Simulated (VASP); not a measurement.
**InSbO2: relaxation of cell and atoms with PBE**

InSbO2:

```xyz
8
Lattice="4.2950 0.0000 0.0000 0.0000 5.8360 0.0000 0.0000 0.0000 6.3520" Properties=species:S:1:pos:R:3 pbc="T T T"
In    3.2212    1.5550    1.6910
In    1.0737    4.2810    1.6910
Sb    3.2212    4.5260    5.0680
Sb    1.0737    1.3100    5.0680
O     3.2212    3.9780    0.5940
O     3.2212    0.7160    5.3520
O     1.0737    1.8580    0.5940
O     1.0737    5.1200    5.3520
```

The cell was built by a generator and needn't be a form met in nature.

```yaml
Program: VASP 6.6.1
Task: relaxation of cell and atoms
Functional: PBE
Potentials_or_basis: VASP PAW PBE potentials, release 64 (In_d, Sb, O)
Cutoff: 520 eV
k_mesh: 6 × 4 × 4
Occupations: gaussian, width 0.03 eV
Spin: no spin polarisation
Further_INCAR_settings: ALGO = Normal; EDIFF = 1e-06; IBRION = 2; EDIFFG = -0.01; NSW = 90; ISIF = 3
```

The relaxed volume is 21.35 Å³/atom, the relaxed cell is a = 4.261 Å, b = 5.951 Å, c = 6.736 Å, α = 90.00°, β = 90.00°, γ = 90.00° and the space group after relaxing (to 0.05 Å) is Pma2 (No. 28). The energy gained by relaxing is 4.8 meV/atom and the ionic steps are 34. The pressure after relaxing is 0.0 GPa, the largest force after relaxing is 0.008 eV/Å and the band gap on the k mesh is 1.36 eV, indirect (least direct gap 1.68 eV).

Forces in eV/Å, atoms in the order of the input:
```
In   0.000  0.003  0.000
In   0.000 -0.003  0.000
Sb   0.000  0.000  0.005
Sb   0.000  0.000  0.005
O    0.000  0.002 -0.003
O    0.000  0.008 -0.003
O    0.000 -0.002 -0.003
O    0.000 -0.008 -0.003
```

The path:
```tsv
step	energy change (eV)	largest force (eV/Å)	pressure (GPa)	volume (Å³)
1	0.0000	0.0953	0.57	159.22
2	-0.0047	0.2797	-0.15	160.84
3	-0.0047	0.2931	-0.18	160.94
4	-0.0082	0.2457	-0.16	161.46
5	-0.0151	0.1365	-0.08	162.91
6	-0.0169	0.2863	0.17	165.82
7	-0.0181	0.2253	0.10	164.64
8	-0.0229	0.1677	0.04	165.73
9	-0.0254	0.2851	0.00	167.73
10	-0.0256	0.2304	0.02	167.27
11	-0.0309	0.1477	-0.01	168.51
12	-0.0340	0.0997	-0.07	170.54
13	-0.0363	0.0733	-0.27	171.40
14	-0.0363	0.0734	-0.27	171.41
15	-0.0371	0.0450	0.14	171.02
16	-0.0372	0.0341	0.04	171.11
17	-0.0374	0.0284	0.00	171.18
18	-0.0374	0.0331	-0.05	171.25
19	-0.0374	0.0255	-0.03	171.22
20	-0.0375	0.0221	0.02	171.20
21	-0.0375	0.0215	0.04	171.20
22	-0.0376	0.0150	-0.01	171.28
23	-0.0376	0.0249	-0.05	171.36
24	-0.0376	0.0157	-0.03	171.32
25	-0.0377	0.0205	-0.02	171.30
26	-0.0377	0.0329	0.00	171.28
27	-0.0378	0.0256	-0.01	171.26
28	-0.0378	0.0156	-0.05	171.23
29	-0.0379	0.0122	-0.01	171.12
30	-0.0379	0.0187	0.03	171.03
31	-0.0379	0.0101	0.01	170.96
32	-0.0379	0.0125	0.00	170.93
33	-0.0380	0.0102	0.01	170.90
34	-0.0380	0.0081	0.00	170.81
```

Final structure:
```
In Sb O
1.0
     4.26119    0.00000    0.00000
     0.00000    5.95078    0.00000
     0.00000    0.00000    6.73597
In Sb O
2 2 4
Cartesian
  3.1959 1.6009 1.7472
  1.0653 4.3498 1.7472
  3.1959 4.6319 5.4499
  1.0653 1.3189 5.4499
  3.1959 4.1349 0.6084
  3.1959 0.7185 5.6675
  1.0653 1.8159 0.6084
  1.0653 5.2323 5.6675
```

Levels at points of the mesh, in eV from the valence-band top:
```csv
k point,band 27,band 28,band 29,band 30,band 31,band 32,band 33,band 34
"(0.00, 0.00, 0.00)",-2.29,-1.65,-0.79,0.00,1.76,2.36,3.10,4.40
"(0.50, 0.00, 0.00)",-1.88,-1.88,-0.45,-0.45,3.06,3.06,3.26,3.26
"(0.00, 0.50, 0.00)",-2.00,-1.66,-0.82,-0.44,2.10,3.09,3.48,4.33
"(0.50, 0.50, 0.00)",-1.83,-1.83,-0.49,-0.49,2.19,2.19,2.33,2.33
"(0.00, 0.00, 0.50)",-2.28,-1.60,-1.31,-0.20,1.62,2.39,3.96,3.96
"(0.50, 0.00, 0.50)",-1.67,-1.67,-0.72,-0.72,2.61,2.61,3.09,3.09
"(0.00, 0.50, 0.50)",-1.76,-1.59,-1.49,-1.01,2.02,3.02,3.54,4.05
"(0.50, 0.50, 0.50)",-1.67,-1.67,-0.61,-0.61,1.36,1.36,2.49,2.49
```

Wall time 9.1 min on 4 MPI ranks on AMD EPYC 9R45 96-Core Processor (Zen 5), on a shared host, peak memory 0.38 GiB a rank.

Caveat: spin-orbit coupling is left out, which moves the levels of the heavy elements. A k mesh can miss the band edges.
